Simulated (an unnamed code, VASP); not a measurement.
## GeF2 in two plane-wave programs

One calculation is typed for both programs; each brings its own data sets. How far apart do they land? Of the first pair: The structure shown is the start of the unnamed-code relaxation below; VASP solves that cell, so the two are compared at the walk's first step.

Main program and level: unnamed code; plane waves, with VASP 6.6.1 beside it; PBE.

### Step 1. Set-up

The cell holds 3 atoms: 1 Ge and 2 F. Its edges and angles: a = 3.593 Å, b = 3.729 Å, c = 27.600 Å, α = 90.0°, β = 90.0°, γ = 118.8°. Vacuum lies along c.

### Step 2. The unnamed code: relaxation, PBE

The unnamed code runs on its PAW soft_1 files.

The two programs are compared at the cell with which this relaxation starts, whose forces are those of its first step.

Contents of input.yaml:

```yaml
crystal:
  lattice:
    - [3.5931813012, 0.0, 0.0]
    - [-1.7965906506, 3.2673756017, 0.0]
    - [0.0, 0.0, 27.6]
  atoms:
    - { symbol: Ge, position: [0.0, 0.0, 0.3623188406] }
    - { symbol: F, position: [0.333679097, 0.6673581939, 0.3959285873] }
    - { symbol: F, position: [0.666320903, 0.3326418061, 0.3287090939] }
  periodic: [true, true, false]
kpoints:
  mp_grid: { grid: [9, 9, 1] }
hamiltonian:
  xc: pbe
  pseudopotentials: { kind: paw, paw: { folder: soft_1 } }
scf:
  occupations: { method: fixed }
output:
  forces: true
  stress: true
  eigenvalues: true
relax:
  adjacent_minimum: "off"
  f_tol: 0.001
  max_steps: 60
```

Launch:

```console
dft run input.yaml --threads 4 --pin off --max-ram 16384MiB --backend cpu --events-out ev --progress --plain --runs-dir out
```

Numbers of over 12 decimals in the logs are rounded to 6 here.

Output:

```text
Warning: output.stress: scf.convergence.dr2_threshold = 1e-9 eV (the default of a walk held to its f_tol) is looser than the 3e-10 eV advised for a printed stress (1e-10 eV for each atom of the cell: 3). What an SCF threshold leaves in a stress goes as its square root, and in the free energy as the threshold itself, and one threshold admits the most on a small cell: [figures from the program's tests cut] Every solve  [...]
Engine: dft, aarch64-unknown-linux-gnu
Pseudopotentials: kind: paw
Pseudopotential: Ge, paw, valence charge 14, recommended cutoff 420 eV (normal), soft_1/Ge.paw
Pseudopotential: F, paw, valence charge 7, recommended cutoff 420 eV (normal), soft_1/F.paw
Functional definition: PBE
  parameter kappa = 0.804
  parameter beta = 0.066725
  exchange = pbe_x(kappa = kappa, mu = beta*pi^2/3)
  correlation = pbe_c(beta = beta)
Crystal: 3 atoms, lattice volume = 324.032 Å³
Basis set: ecut = 420 eV, 6317 PW (Γ), exchange–correlation on 50×50×384 points (8 copies of the dense FFT grid, shifted against one another)
Bands: 18, of which v1, the nominal top of the filled ones, is band 14 counted from 1 (13 counted from 0)
Symmetry: 4 space group operations
Space group: C2/m (ITA 12), of the structure as read, at distance tolerance 6.9e-5 Å
k-points: 25 of 81
Non-local potential: Ge, projectors of the file, l = 0: 2, l = 1: 2, l = 2: 3, l = 3: 1
Non-local potential: F, projectors of the file, l = 0: 2, l = 1: 2, l = 2: 1
PAW form: soft (Blöchl's): semilocal exchange-correlation on the pseudo side does not see the compensation charge
PAW one-centre angular grid: Ge, 590 points (default); XC on 64 Gauss nodes
PAW one-centre angular grid: F, 110 points (default); XC on 64 Gauss nodes
Initial density: superposition of atomic densities (neutral atoms: chi_scale 0, normalization atom)
Initial wavefunctions: pseudopotential atomic-orbital guess
Functional: x = pbe(κ = 0.804, μ = 0.219515), c = pbe(β = 0.066725)
SCF iter   1: F=—  HF=-5913.576211 eV  |F-HF|=—  |Δ(HF+E_count)|=         —  Δρ=4.36e-2  dr2=6.30e0  ethr=3.10e-3  ⟨swp⟩=5.0  Hψ=1944  notcnv=0  defer=47
preconditioner: auto → none  [insulator: Δε(μ)=3.992 eV  Ē_g=19.969 eV  n_scr=14 (ndim 8)  ℏωp=10.9 eV  f_vac=0.819  ε∞_Penn≈1.3]
SCF iter   2: F=—  HF=-5912.352817 eV  |F-HF|=—  |Δ(HF+E_count)|=    1.22e0  Δρ=3.90e-2  dr2=2.59e0  ethr=3.10e-3  ⟨swp⟩=4.0  Hψ=1205  notcnv=0  defer=49
SCF iter   3: F=—  HF=-5911.720680 eV  |F-HF|=—  |Δ(HF+E_count)|=   6.32e-1  Δρ=5.72e-3  dr2=1.13e-1  ethr=3.10e-3  ⟨swp⟩=2.8  Hψ=1000  notcnv=0  defer=43
SCF iter   4: F=—  HF=-5911.704780 eV  |F-HF|=—  |Δ(HF+E_count)|=   1.59e-2  Δρ=3.66e-3  dr2=3.73e-2  ethr=4.05e-4  ⟨swp⟩=4.4  Hψ=1131  notcnv=0  defer=49
SCF iter   5: F=—  HF=-5911.695657 eV  |F-HF|=—  |Δ(HF+E_count)|=   9.12e-3  Δρ=1.23e-3  dr2=4.10e-3  ethr=1.33e-4  ⟨swp⟩=2.8  Hψ=670  notcnv=0  defer=49
SCF iter   6: F=—  HF=-5911.694656 eV  |F-HF|=—  |Δ(HF+E_count)|=   1.00e-3  Δρ=2.53e-4  dr2=1.95e-4  ethr=1.46e-5  ⟨swp⟩=3.2  Hψ=801  notcnv=0  defer=49
SCF iter   7: F=—  HF=-5911.694607 eV  |F-HF|=—  |Δ(HF+E_count)|=   4.89e-5  Δρ=4.98e-5  dr2=8.68e-6  ethr=6.95e-7  ⟨swp⟩=2.8  Hψ=696  notcnv=0  defer=48
SCF iter   8: F=—  HF=-5911.694643 eV  |F-HF|=—  |Δ(HF+E_count)|=   3.57e-5  Δρ=3.23e-6  dr2=3.21e-8  ethr=3.57e-10  ⟨swp⟩=12.8  Hψ=3510  notcnv=0
SCF iter   9: F=-5911.694643 eV  HF=-5911.694643 eV  |F-HF|=3.10e-9  |Δ(HF+E_count)|=   1.23e-8  Δρ=1.79e-6  dr2=6.35e-9  ethr=1.15e-10  ⟨swp⟩=2.0  Hψ=1424  notcnv=0
SCF 1 converged in 9 iterations: F = -5911.694643 eV  dr2 = 6.35e-9
  greatest PAW one-centre occupation: 0.999 electrons in one spin orbital (limit 2), on the Ge atom at site 0 (counted from 0), in its partial waves of l = 2
relax step   1: F+E_penalty+E_count = -5911.69464289 eV  Δ(F+E_penalty+E_count) = +0.000e0 eV  max|allowed force component| = 4.760e-2 eV/Å  Δτ_max = 0.0000 Å  (9 SCF iters, dr2 threshold 1.00e-7 eV, accepted)
[...]
relax step   2: F+E_penalty+E_count = -5911.69520734 eV  Δ(F+E_penalty+E_count) = -5.644e-4 eV  max|allowed force component| = 8.317e-3 eV/Å  Δτ_max = 0.0111 Å  (5 SCF iters, dr2 threshold 1.42e-7 eV, accepted)
[...]
relax step   3: F+E_penalty+E_count = -5911.69522449 eV  Δ(F+E_penalty+E_count) = -1.715e-5 eV  max|allowed force component| = 4.469e-3 eV/Å  Δτ_max = 0.0013 Å  (5 SCF iters, dr2 threshold 4.32e-9 eV, accepted)
[...]
relax step   4: F+E_penalty+E_count = -5911.69523140 eV  Δ(F+E_penalty+E_count) = -6.902e-6 eV  max|allowed force component| = 1.958e-4 eV/Å  Δτ_max = 0.0015 Å  (5 SCF iters, accepted)
SCF converged after 5 iterations
Free energy (F): -5911.695231 eV
Harris-Foulkes:  -5911.695231 eV  (|F-HF|=2.32e-10)
Internal energy: -5911.695231 eV  (E = F + TS)
E sigma→0 (E₀):  -5911.695231 eV
Fermi energy:    -6.876261 eV
--- Per-component energies (eV) ---
  E_band       = -562.906353
  E_kinetic    = 481.917548
  E_local      = -39593.369897  (includes V_loc(G=0)·N_el)
  E_nonlocal   = 382.712438
  E_hartree    = 19421.558414
  E_xc         = -225.355240
  E_vxc        = -261.381517  (∫ρ·V_xc dr)
  E_paw        = -2411.064746  (= ΣΔE_a)
  E_vpaw       = -415.903348  (= ΣTr[D̂ρ^β])
  E_aug_tail   = 0.001410  (compensation charges beyond the density's cutoff)
  E_ewald      = 16031.904842
  E_smearing   = -0.000000  (= −TS)
  E_closure    = 0.000000  (closes the sum)
  Σ components = -5911.695231   (vs F -5911.695231, Δ=0.00e0)
--- Forces (eV/Å), atoms counted from 1 ---
  atom   1  Ge     0.00000000     0.00000000     0.00000000
  atom   2  F      0.00000000     0.00019579     0.00009297
  atom   3  F      0.00000000    -0.00019579    -0.00009297
  max |Σ_I F_I| component: 2.71e-20 eV/Å
--- 2D stress c σ (N/m, compression-positive) ---
       -0.699348       0.000000       0.000000
        0.000000      -1.650889       0.000000
        0.000000       0.000000       0.000000
  P = ½ c Tr σ = -1.1751 N/m
--- Band table (eV; the first three rows and the last of 25) ---
  k-point 0: bands = [... 10 lower, -9.9951, -9.9817, -9.3554, -8.7907, -4.1065, -0.7867 (-0.7867°), -0.3988, -0.3423]
  k-point 1: bands = [... 10 lower, -9.8725, -9.8326, -9.2903, -8.5380, -3.9249, -1.1499 (-1.1499°), -0.2445, -0.1358]
  k-point 2: bands = [... 10 lower, -9.7960, -9.6952, -9.2179, -7.9913, -3.4741, -1.6545, -0.0005, 0.3817]
  k-point 24: bands = [... 10 lower, -9.9400, -9.4445, -9.2427, -7.2328, -2.7029, -1.7157, -0.0962, 1.8155]
  ° read free of the cell's end (the report's vacuum.weakly_bound_levels)
--- Relaxed structure (4 steps of the walk, 4 accepted, 0 SCFs on fresh bases) ---
  F+E_penalty+E_count = -5911.69523140 eV   max|allowed force component| = 1.958e-4 eV/Å
  cell:  # Å, volume = 324.0315 Å³
    - [3.5931813012, 0.0, 0.0]
    - [-1.7965906506, 3.2673756017, 0.0]
    - [0.0, 0.0, 27.6]
  atoms:
    - { symbol: Ge, position: [0.0, 0.0, 0.3623188406] }
    - { symbol: F, position: [0.334224, 0.668448, 0.395516] }
    - { symbol: F, position: [0.665776, 0.331552, 0.329121] }
```

Wall time 9.3 s (4 threads of Arm Neoverse V1, shared host); peak memory 0.62 GiB.

Reading the cycles: dr2 is the Hartree energy of the density residual (eV), the measure of convergence; HF is the Harris–Foulkes estimate of the energy, which meets the free energy F at convergence.

### Step 3. VASP: single point, PBE, start cell, pair 1

The same cell, functional and mesh now go to VASP, with its own data sets.

Lines of VASP's logs that name or quote its potential files are left out.

Contents of INCAR:

```
SYSTEM = GeF2
PREC = Accurate
ENCUT = 520
EDIFF = 1E-06
NELM = 120
ISMEAR = 0
SIGMA = 0.01
LREAL = .FALSE.
ALGO = Normal
GGA = PE
NBANDS = 20
LORBIT = 11
LWAVE = .FALSE.
LCHARG = .FALSE.
ISIF = 2
LDIPOL = .TRUE.
IDIPOL = 3
DIPOL = 0.5 0.5 0.362
LVHAR = .TRUE.
LASPH = .TRUE.
GGA_COMPAT = .FALSE.
EFERMI = MIDGAP
NELMDL = -8
```

Contents of POSCAR:

```
GeF2
1.0
    3.5931813012      0.0000000000      0.0000000000
   -1.7965906506      3.2673756017      0.0000000000
    0.0000000000      0.0000000000     27.6000000000
Ge F
1 2
Direct
    0.0000000000      0.0000000000      0.3623188406
    0.3336790848      0.6673581696      0.3959285870
    0.6663209152      0.3326418305      0.3287090942
```

Contents of KPOINTS:

```
Automatic mesh
0
Gamma
9 9 1
0 0 0
```

Potentials, in the order of the species: Ge_d and F (PBE family, release 64).

Launch:

```console
mpirun -np 1 vasp_std
```

Output:

```text
[banner, memory and clock lines left out]
running    1 mpi-ranks, on    1 nodes
 distrk:  each k-point on    1 cores,    1 groups
 distr:  one band on    1 cores,    1 groups

 POSCAR found type information on POSCAR GeF
 POSCAR found :  2 types and       3 ions
 LDA part: xc-table for (Slater+PW92), standard interpolation
 POSCAR, INCAR and KPOINTS ok, starting setup
 FFT: planning ... GRIDC
 FFT: planning ... GRID_SOFT
 FFT: planning ... GRID
 WAVECAR not read
 entering main loop
       N       E                     dE             d eps       ncg     rms          rms(c)
DAV:   1     0.272568896596E+03    0.27257E+03   -0.12129E+04  1108   0.128E+03
DAV:   2     0.303914451407E+02   -0.24218E+03   -0.23338E+03  1404   0.287E+02
DAV:   3    -0.143101509873E+02   -0.44702E+02   -0.44108E+02  1332   0.149E+02
DAV:   4    -0.155762182134E+02   -0.12661E+01   -0.12611E+01  1304   0.321E+01
DAV:   5    -0.156006220625E+02   -0.24404E-01   -0.24402E-01  1324   0.413E+00
DAV:   6    -0.156011092234E+02   -0.48716E-03   -0.48716E-03  1436   0.543E-01
DAV:   7    -0.156011149725E+02   -0.57491E-05   -0.57491E-05  1332   0.530E-02
DAV:   8    -0.156011152811E+02   -0.30855E-06   -0.30856E-06  1208   0.112E-02    0.784E+00
DAV:   9    -0.137409518428E+02    0.18602E+01   -0.10248E+01  1392   0.326E+01    0.289E+00
DAV:  10    -0.137155179801E+02    0.25434E-01   -0.43375E-01  1056   0.425E+00    0.167E+00
DAV:  11    -0.136951585678E+02    0.20359E-01   -0.11052E-01  1088   0.334E+00    0.304E-01
DAV:  12    -0.136950933045E+02    0.65263E-04   -0.16884E-02  1340   0.119E+00    0.109E-01
DAV:  13    -0.136960527723E+02   -0.95947E-03   -0.16880E-03  1056   0.467E-01    0.333E-02
DAV:  14    -0.136960901707E+02   -0.37398E-04   -0.17292E-04  1396   0.148E-01    0.111E-02
DAV:  15    -0.136961520888E+02   -0.61918E-04   -0.16047E-05  1216   0.338E-02    0.665E-03
DAV:  16    -0.136962376371E+02   -0.85548E-04   -0.61476E-06  1188   0.225E-02    0.291E-03
DAV:  17    -0.136963069436E+02   -0.69307E-04   -0.35382E-06  1148   0.211E-02    0.185E-03
DAV:  18    -0.136963576439E+02   -0.50700E-04   -0.41411E-06   968   0.974E-03    0.101E-03
DAV:  19    -0.136963687176E+02   -0.11074E-04   -0.57886E-07  1100   0.685E-03    0.443E-04
DAV:  20    -0.136963783971E+02   -0.96794E-05   -0.20934E-07  1040   0.236E-03    0.273E-04
DAV:  21    -0.136963832188E+02   -0.48217E-05   -0.82666E-08  1020   0.159E-03    0.128E-04
DAV:  22    -0.136963854343E+02   -0.22155E-05   -0.34862E-08  1028   0.125E-03    0.926E-05
DAV:  23    -0.136963860906E+02   -0.65626E-06   -0.44220E-09   884   0.645E-04
   1 F= -.13696386E+02 E0= -.13696386E+02  d E =0.000000E+00
```

OUTCAR, selected parts (step 3):

```text
ion  position               nearest neighbor table
   1  0.000  0.000  0.362-   2 2.30   2 2.30   3 2.30   3 2.30   3 2.37   2 2.37
   2  0.334  0.667  0.396-   1 2.30   1 2.30   1 2.37
   3  0.666  0.333  0.329-   1 2.30   1 2.30   1 2.37

  LATTYP: Found a base centered orthorhombic cell.
 ALAT       =     3.5931813012
 B/A-ratio  =     1.8186533480
 C/A-ratio  =     7.6812155264

 Subroutine GETGRP returns: Found  4 space group operations
 (whereof  2 operations were pure point group operations)

The static configuration has the point symmetry C_1h.
 The point group associated with its full space group is C_2h.

 Found     25 irreducible k-points:

   k-points           NKPTS =     25   k-points in BZ     NKDIM =     25   number of bands    NBANDS=     20

   dimension x,y,z NGX =    28 NGY =   28 NGZ =  210
   dimension x,y,z NGXF=    56 NGYF=   56 NGZF=  420

   ENCUT  =  520.0 eV  38.22 Ry    6.18 a.u.   6.68  6.93 51.32*2*pi/ulx,y,z

   NELECT =      28.0000    total number of electrons

 k-points in reciprocal lattice and weights: Automatic mesh
   0.00000000  0.00000000  0.00000000       0.012
   0.11111111 -0.00000000  0.00000000       0.049
   0.22222222 -0.00000000  0.00000000       0.049
   0.33333333  0.00000000  0.00000000       0.049
   0.44444444 -0.00000000  0.00000000       0.049
   0.00000000  0.11111111  0.00000000       0.025
   0.11111111  0.11111111  0.00000000       0.049
   0.22222222  0.11111111  0.00000000       0.049
   0.33333333  0.11111111  0.00000000       0.049
[...]
0.00000000  0.44444444  0.00000000       0.025
   0.11111111  0.44444444  0.00000000       0.025

 dipolmoment           0.000000      0.000000      0.000003 electrons x Angstroem

 average (electrostatic) potential at core
       1 -84.2922       2 -83.8038       3 -83.8039

 E-fermi :  -4.4438

 k-point     1 :       0.0000    0.0000    0.0000
  band No.  band energies     occupation
    ...
     10      -9.0001      2.00000
     11      -8.9028      2.00000
     12      -8.8941      2.00000
     13      -8.2613      2.00000
     14      -7.7098      2.00000
     15      -3.0549      0.00000
     16       0.2628      0.00000
     17       0.6728      0.00000
     18       0.7122      0.00000
     19       1.0295      0.00000
    ...

 k-point     2 :       0.1111   -0.0000    0.0000
  band No.  band energies     occupation
    ...
     10      -9.2516      2.00000
     11      -8.8033      2.00000
     12      -8.7499      2.00000
     13      -8.1862      2.00000
     14      -7.4403      2.00000
     15      -2.8768      0.00000
     16       0.0796      0.00000
     17       0.4986      0.00000
     18       1.0251      0.00000
     19       1.2096      0.00000
    ...

 k-point     3 :       0.2222   -0.0000    0.0000
  band No.  band energies     occupation
    ...
     10      -9.5503      2.00000
     11      -8.7330      2.00000
     12      -8.6234      2.00000
     13      -8.1195      2.00000
     14      -6.8960      2.00000
     15      -2.4597      0.00000
     16      -0.4027      0.00000
     17       0.7257      0.00000
     18       1.5576      0.00000
     19       1.7423      0.00000
    ...

  Total       -0.6574991     -1.3720214     -0.1696590      0.0000000      0.0152576      0.0000000
  in kB       -3.2510114     -6.7839744     -0.8388807      0.0000000      0.0754415      0.0000000
  external PRESSURE =      -3.6246222 kB  Pullay stress =       0.0000000 kB

  energy-cutoff  :      520.00
  volume of cell :      324.03
      direct lattice vectors                 reciprocal lattice vectors
     3.593181301  0.000000000  0.000000000     0.278304910  0.153028014  0.000000000
    -1.796590651  3.267375602  0.000000000     0.000000000  0.306056028  0.000000000
     0.000000000  0.000000000 27.600000000     0.000000000  0.000000000  0.036231884

 POSITION                                       TOTAL-FORCE (eV/Angst)
 -----------------------------------------------------------------------------------
      0.00000      0.00000     10.00000         0.000000      0.000000     -0.000000
      0.00000      2.18051     10.92763         0.000000      0.006786     -0.040690
      1.79659      1.08687      9.07237         0.000000     -0.006786      0.040690
 -----------------------------------------------------------------------------------
    total drift:                                0.000001      0.000013      0.000590

  FREE ENERGIE OF THE ION-ELECTRON SYSTEM (eV)
  ---------------------------------------------------
  free  energy   TOTEN  =       -13.6963860906 eV

  energy  without entropy=      -13.6963860906  energy(sigma->0) =      -13.69638609

 vacuum level on the upper side and lower side of the slab         1.105         1.105

 total charge
# of ion       s       p       d       tot
------------------------------------------
    1        1.461   0.374  10.033  11.868
    2        1.745   4.300   0.000   6.044
    3        1.745   4.300   0.000   6.044
--------------------------------------------------
tot          4.951   8.973  10.033  23.957

[... 3 further parts left out ...]
```

The run ends at a pressure of -0.36 GPa, with forces up to 0.041 eV/Å.

### Step 4. Comparison

Known differences besides the potentials themselves: fixed occupations in the unnamed code, narrow Gaussian smearing in VASP; the unnamed code cuts the interaction across the vacuum, VASP repeats the sheet with a dipole correction (LDIPOL); the cutoff is 420 eV in the unnamed code and 520 eV in VASP. Total energies have different zeros and are not compared.

The largest component of a force difference here is 7 meV/Å. Where the cell holds vacuum, a pressure given here is an average over it and none of the material.

### Step 5. The unnamed code: relaxation, PBE

This run makes the geometry at which the two programs are then compared.

The structure compared here is the end of the unnamed-code relaxation.

This is the run of step 2 again, met here at its other cell.

### Step 6. VASP: single point, PBE, relaxed atoms in a fixed cell, pair 2

The same cell, functional and mesh now go to VASP, with its own data sets.

INCAR is that of step 3.

Contents of POSCAR:

```
GeF2
1.0
    3.5931813012      0.0000000000      0.0000000000
   -1.7965906506      3.2673756017      0.0000000000
    0.0000000000      0.0000000000     27.6000000000
Ge F
1 2
Direct
    0.0000000000      0.0000000000      0.3623188406
    0.3342238585      0.6684477170      0.3955161873
    0.6657761415      0.3315522830      0.3291214939
```

KPOINTS is that of step 3.

Launch:

```console
mpirun -np 1 vasp_std
```

Output:

```text
[... set-up lines as in an earlier step ...]
 entering main loop
       N       E                     dE             d eps       ncg     rms          rms(c)
DAV:   1     0.272806209624E+03    0.27281E+03   -0.12129E+04  1108   0.128E+03
DAV:   2     0.304220425042E+02   -0.24238E+03   -0.23356E+03  1404   0.287E+02
DAV:   3    -0.143116041785E+02   -0.44734E+02   -0.44147E+02  1340   0.149E+02
DAV:   4    -0.155692578383E+02   -0.12577E+01   -0.12526E+01  1308   0.320E+01
[...]
DAV:  21    -0.136967711668E+02   -0.57661E-05   -0.11690E-07  1020   0.176E-03    0.150E-04
DAV:  22    -0.136967734276E+02   -0.22608E-05   -0.34381E-08  1044   0.132E-03    0.105E-04
DAV:  23    -0.136967742471E+02   -0.81945E-06   -0.53000E-09   888   0.641E-04
   1 F= -.13696774E+02 E0= -.13696774E+02  d E =0.000000E+00
```

OUTCAR, selected parts (step 6):

```text
  Total       -0.5319976     -1.2491476     -0.0814184      0.0000000     -0.0089032      0.0000000
  in kB       -2.6304678     -6.1764233     -0.4025741      0.0000000     -0.0440220      0.0000000
  external PRESSURE =      -3.0698217 kB  Pullay stress =       0.0000000 kB

 POSITION                                       TOTAL-FORCE (eV/Angst)
 -----------------------------------------------------------------------------------
      0.00000      0.00000     10.00000         0.000000     -0.000000     -0.000000
      0.00000      2.18407     10.91625        -0.000000     -0.006210      0.006884
      1.79659      1.08331      9.08375         0.000000      0.006210     -0.006884
 -----------------------------------------------------------------------------------
    total drift:                               -0.000001     -0.000003      0.000578

  FREE ENERGIE OF THE ION-ELECTRON SYSTEM (eV)
  ---------------------------------------------------
  free  energy   TOTEN  =       -13.6967742471 eV

  energy  without entropy=      -13.6967742471  energy(sigma->0) =      -13.69677425

[... 2 parts as in an earlier step ...]

[... 1 further part left out ...]
[key lines of the parts left out:]
E-fermi :  -4.3991
```

The run ends at a pressure of -0.31 GPa, with forces up to 0.0093 eV/Å.

### Step 7. Side by side

Compared:

| quantity | unnamed code | VASP | difference |
| --- | --- | --- | --- |
| gap on the k mesh (eV) | 2.770 | 2.765 | +0.004 |

The largest component of a force difference here is 7 meV/Å. A gap on the mesh is an upper bound, since the band edges may lie between its points. Where the cell holds vacuum, a pressure given here is an average over it and none of the material.

### Step 8. Summary of results

- r.m.s. force difference (single point, PBE, start cell, pair 1): 4.4 meV/Å
- difference in gap on the k mesh (single point, PBE, relaxed atoms in a fixed cell, pair 2): 0.0044 eV

In words: The r.m.s. force difference is 4.4 meV/Å (single point, PBE, start cell, pair 1), within the 12 meV/Å picked in this series as the mark of a large difference. Such differences can come from data sets, numerical settings and the points named under the comparisons, not from the functional's error against experiment.

[Lines on the potential files, build, host, timing and source positions are cut from VASP's logs without a mark.]

[Logs are printed without paths, hosts, clocks, repeated set-up lines and the standing remarks that a program may print on its own settings, such as how far it seeks lower states.]

[Hosts, paths, dates, database ids (printed as entryN), source tags and the programs' standing remarks are cut or masked in the printed files.]

[VASP runs that did not converge can be left out without a line of their own.]
